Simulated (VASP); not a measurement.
Calculation: PBE GGA, VASP's PBE PAW potentials (set 64) (plane waves; VASP).

The input files of a VASP run:

### INCAR
```
EDIFF=1E-6   # SCF stop (eV)
ISIF=2
ENCUT=520
LASPH=.TRUE.   # aspherical one-centre terms
PREC=Accurate
LWAVE=.FALSE.
LREAL=.FALSE.   # projection in real space or not
NELM=100   # most electronic steps
ALGO=Normal
GGA=PE   # PBE
SIGMA=0.1   # width (eV)
ISMEAR=1
LMAXMIX=4
SYSTEM=YB2
LCHARG=.FALSE.
ISPIN=2
```

### POSCAR
```
YB2
1
    3.3008400000     0.0000000000     0.0000000000
   -1.6504200000     2.8586110000     0.0000000000
    0.0000000000     0.0000000000     3.8625000000
Y B
1 2
Direct
  0.0000000000   0.0000000000   0.0000000000
  0.3333330000   0.6666670000   0.5000000000
  0.6666670000   0.3333330000   0.5000000000
```

### KPOINTS
```
Automatic mesh
0
Gamma
8 8 6
0 0 0
```

POTCAR, in this order: Y_sv B (PBE.64 set). Program: vasp_std. The INCAR's line for the spin-polarised start is left out here.

Output of the run:

**OSZICAR**
```
       N       E                     dE             d eps       ncg     rms          rms(c)
DAV:   1     0.429345576116E+02    0.42935E+02   -0.88636E+03  2240   0.119E+03
DAV:   2    -0.205184124255E+02   -0.63453E+02   -0.59792E+02  2822   0.227E+02
DAV:   3    -0.227250132773E+02   -0.22066E+01   -0.21913E+01  3332   0.328E+01
DAV:   4    -0.227813648959E+02   -0.56352E-01   -0.56338E-01  2774   0.480E+00
DAV:   5    -0.227825884890E+02   -0.12236E-02   -0.12236E-02  3310   0.532E-01    0.350E+01
DAV:   6    -0.216400786749E+02    0.11425E+01   -0.41597E+00  2928   0.119E+01    0.277E+01
DAV:   7    -0.215784388348E+02    0.61640E-01   -0.14338E+00  3284   0.720E+00    0.142E+01
DAV:   8    -0.215712631263E+02    0.71757E-02   -0.38260E-01  2748   0.483E+00    0.334E+00
DAV:   9    -0.215892631277E+02   -0.18000E-01   -0.50451E-02  2456   0.221E+00    0.111E+00
DAV:  10    -0.215877487538E+02    0.15144E-02   -0.24865E-03  2892   0.385E-01    0.197E-01
DAV:  11    -0.215876203233E+02    0.12843E-03   -0.51882E-04  2816   0.187E-01    0.164E-01
DAV:  12    -0.215876162272E+02    0.40961E-05   -0.13419E-04  3246   0.946E-02    0.495E-02
DAV:  13    -0.215876161535E+02    0.73698E-07   -0.10609E-05  3200   0.251E-02    0.126E-02
DAV:  14    -0.215876158309E+02    0.32256E-06   -0.12807E-06  2150   0.850E-03
   1 F= -.21587616E+02 E0= -.21587112E+02  d E =-.151241E-02  mag=    -0.0001
```

OUTCAR:
```
------------------------ aborting loop because EDIFF is reached ----------------------------------------
  FORCE on cell =-STRESS in cart. coord.  units (eV):
  Direction    XX          YY          ZZ          XY          YZ          ZX
  --------------------------------------------------------------------------------------
  Total       -0.2711513     -0.2711512     -0.1002308      0.0000000     -0.0000000      0.0000000
  in kB      -11.9199431    -11.9199407     -4.4061961      0.0000000     -0.0000000      0.0000000
  external PRESSURE =      -9.4153600 kB  Pullay stress =       0.0000000 kB
  volume of cell :       36.45
      direct lattice vectors                 reciprocal lattice vectors
     3.300840000  0.000000000  0.000000000     0.302953188  0.174910122  0.000000000
    -1.650420000  2.858611000  0.000000000     0.000000000  0.349820245  0.000000000
     0.000000000  0.000000000  3.862500000     0.000000000  0.000000000  0.258899676
  FREE ENERGIE OF THE ION-ELECTRON SYSTEM (eV)
  ---------------------------------------------------
  free  energy   TOTEN  =       -21.5876158309 eV

  energy  without entropy=      -21.5861034194  energy(sigma->0) =      -21.58711169
```
(Selected blocks of OUTCAR.)

The run has a spin-polarised start.

The structure comes from a computed database's YB2 entry (P6/mmm); how it stands against other phases isn't given here. The cell was not relaxed at this level.
